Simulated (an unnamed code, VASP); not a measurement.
# Cross-check of W2CF2 (W2CF2 MXene monolayer) between VASP and the unnamed code, part 2 of 2

Aim: how closely do two programs agree when they are given the same cell, functional and k mesh? Of the first pair: The structure shown is the start of the unnamed-code relaxation below; VASP solves that cell, so the two are compared at the walk's first step.

VASP 6.6.1 and the unnamed code.

So far: The starting structure; the unnamed code: relaxation, PBE with D3(BJ); VASP: single point, PBE with D3(BJ), start cell, pair 1.

### Step 4. Differences

Known differences besides the potentials themselves: the unnamed code cuts the interaction across the vacuum, VASP repeats the sheet with a dipole correction (LDIPOL); the data sets hold 46 valence electrons in the unnamed code (on its default PAW (the set named soft_2) files) and 30 in VASP; the cutoff is 420 eV in the unnamed code and 520 eV in VASP. Total energies have different zeros and are not compared.

Forces (eV/Å; atoms numbered as in POSCAR):

| atom | unnamed code x, y, z | VASP x, y, z |
| --- | --- | --- |
| F1 | 0.000, 0.000, -5.454 | 0.000, 0.000, -5.535 |
| F2 | 0.000, 0.000, 5.454 | 0.000, 0.000, 5.535 |
| W3 | 0.000, 0.000, 7.477 | 0.000, 0.000, 7.547 |
| W4 | 0.000, 0.000, -7.477 | 0.000, 0.000, -7.547 |
| C5 | 0.000, 0.000, 0.000 | 0.000, 0.000, 0.000 |

The forces differ by 39 meV/Å r.m.s., which is 1.1 % of the r.m.s. force of 3.418 eV/Å (both taken over all components). Where the cell holds vacuum, a pressure given here is an average over it and none of the material.

### Step 5. The unnamed code: relaxation, PBE with D3(BJ)

This run makes the geometry at which the two programs are then compared.

The structure compared here is the end of the unnamed-code relaxation.

This is the run of step 2 again, met here at its other cell.

### Step 6. VASP: single point, PBE with D3(BJ), relaxed cell, pair 2

The same cell, functional, mesh and smearing now go to VASP, with its own data sets.

File INCAR:

```
SYSTEM = W2CF2
PREC = Accurate
ENCUT = 520
EDIFF = 1E-06
NELM = 120
ISMEAR = -1
SIGMA = 0.05
LREAL = .FALSE.
ALGO = Normal
GGA = PE
IVDW = 12
NBANDS = 21
LASPH = .TRUE.
LORBIT = 11
LWAVE = .FALSE.
LCHARG = .FALSE.
ISIF = 2
LDIPOL = .TRUE.
IDIPOL = 3
DIPOL = 0.5 0.5 0.344
LVHAR = .TRUE.
GGA_COMPAT = .FALSE.
NELMDL = -8
KPAR = 2
```

File POSCAR:

```
W2CF2
1.0
    3.2899303323      0.0000000000      0.0000000000
   -1.6449651662      2.8491632445      0.0000000000
    0.0000000000      0.0000000000     32.4351898531
F W C
2 2 1
Direct
    0.3333333333      0.6666666667      0.2736811642
    0.6666666667      0.3333333333      0.4143861796
    0.6666666667      0.3333333333      0.3154626660
    0.3333333333      0.6666666667      0.3726046778
    0.0000000000      0.0000000000      0.3440336719
```

File KPOINTS:

```
Automatic mesh
0
Gamma
12 12 1
0 0 0
```

Potentials, in the order of the species: F, W and C (PBE family, release 64).

Started as:

```sh
mpirun -np 2 vasp_std
```

Numbers of over 12 decimals in the logs are rounded to 6 here.

What it wrote:

```text
[... set-up lines as in an earlier step ...]
 entering main loop
       N       E                     dE             d eps       ncg     rms          rms(c)
DAV:   1     0.244203038598E+03    0.24420E+03   -0.11562E+04   886   0.107E+03
DAV:   2    -0.152705011899E+02   -0.25947E+03   -0.24942E+03  1212   0.259E+02
DAV:   3    -0.482548666117E+02   -0.32984E+02   -0.32209E+02   978   0.105E+02
DAV:   4    -0.492869385224E+02   -0.10321E+01   -0.10172E+01  1164   0.194E+01
[...]
DAV:  23    -0.427949527442E+02   -0.44087E-05   -0.12161E-07   644   0.143E-03    0.512E-04
DAV:  24    -0.427949538059E+02   -0.10617E-05   -0.25936E-08   587   0.743E-04    0.245E-04
DAV:  25    -0.427949546198E+02   -0.81388E-06   -0.34106E-08   585   0.861E-04
   1 F= -.43780719E+02 E0= -.43777361E+02  d E =-.671601E-02
```

Hardware: 2 MPI ranks of Intel Xeon Platinum 8259CL at 2.50GHz (Skylake/Cascade Lake), shared host.

OUTCAR, selected parts (step 6):

```text
 Edisp (eV)   -0.98576

  Total      -0.30490    -0.30490    -0.52266     0.00000     0.00000     0.00000
  in kB      -1.60677    -1.60677    -2.75430     0.00000     0.00000     0.00000
  external pressure =       -1.99 kB  Pullay stress =        0.00 kB

 POSITION                                       TOTAL-FORCE (eV/Angst)
 -----------------------------------------------------------------------------------
     -0.00000      1.89944      8.87690         0.000000      0.000000      0.042424
      1.64497      0.94972     13.44069        -0.000000      0.000000     -0.042424
      1.64497      0.94972     10.23209        -0.000000      0.000000      0.121676
     -0.00000      1.89944     12.08550         0.000000      0.000000     -0.121676
      0.00000      0.00000     11.15880        -0.000000      0.000000     -0.000000
 -----------------------------------------------------------------------------------
    total drift:                                0.000000      0.000000     -0.000016

  FREE ENERGIE OF THE ION-ELECTRON SYSTEM (eV)
  ---------------------------------------------------
  free  energy   TOTEN  =       -43.7807194006 eV

  energy  without entropy=      -43.7740033897  energy(sigma->0) =      -43.77736140

[... 1 part as in an earlier step ...]

[... 2 further parts left out ...]
[key lines of the parts left out:]
E-fermi :  -2.2186
```

### Step 7. Comparison

What differs besides the data sets and the points named for the pairs above, as far as they apply: the data sets hold 46 valence electrons in the unnamed code (on its default PAW (the set named soft_2) files) and 30 in VASP. Total energies have different zeros and are not compared.

Forces (eV/Å; atoms numbered as in POSCAR):

```
atom       unnamed x, y, z          VASP x, y, z
  F1   0.000, 0.000, 0.000   0.000, 0.000, 0.042
  F2   0.000, 0.000, 0.000  0.000, 0.000, -0.042
  W3  0.000, 0.000, -0.003   0.000, 0.000, 0.122
  W4   0.000, 0.000, 0.003  0.000, 0.000, -0.122
  C5   0.000, 0.000, 0.000   0.000, 0.000, 0.000
```

The forces differ by 48 meV/Å r.m.s., where the r.m.s. force is 0.001 eV/Å in the unnamed code and 0.047 eV/Å in VASP: the atoms lie near their places of rest in the unnamed code, so a percentage would say little (all taken over all components). Where the cell holds vacuum, a pressure given here is an average over it and none of the material.

### Step 8. What the set-up changes

Further runs change the set-up of one program: the unnamed code's method, potentials or start, or VASP's data sets, cutoff or form of LDA. The table gives that difference for each run.

```
                                  run  r.m.s. force difference (meV/Å)
                             as above                               48
VASP with the data sets F, W_sv and C                               27
```

### Step 9. What came out

```json
{
  "r.m.s. force difference (single point, PBE with D3(BJ), start cell, pair 1)": "1.1 % of the r.m.s. force",
  "r.m.s. force difference (single point, PBE with D3(BJ), relaxed cell, pair 2)": "48 meV/Å"
}
```

What this shows: The r.m.s. force difference is 48 meV/Å (single point, PBE with D3(BJ), relaxed cell, pair 2), beyond the 12 meV/Å picked in this series as the mark of a large difference. The data sets hold unlike numbers of valence electrons (46 in the unnamed code and 30 in VASP), so part of the differences may come from the potentials. Single point, PBE with D3(BJ), relaxed cell, pair 2, VASP with the data sets F, W_sv and C: r.m.s. force difference goes from 48 to 27 meV/Å. How closely two codes agree says nothing of how well the functional describes the real material.

[Lines on the potential files, build, host, timing and source positions are cut from VASP's logs without a mark.]

[Logs are printed without paths, hosts, clocks, repeated set-up lines and the standing remarks that a program may print on its own settings, such as how far it seeks lower states.]

[Hosts, paths, dates, database ids (printed as entryN), source tags and the programs' standing remarks are cut or masked in the printed files.]

[VASP runs that did not converge can be left out without a line of their own.]
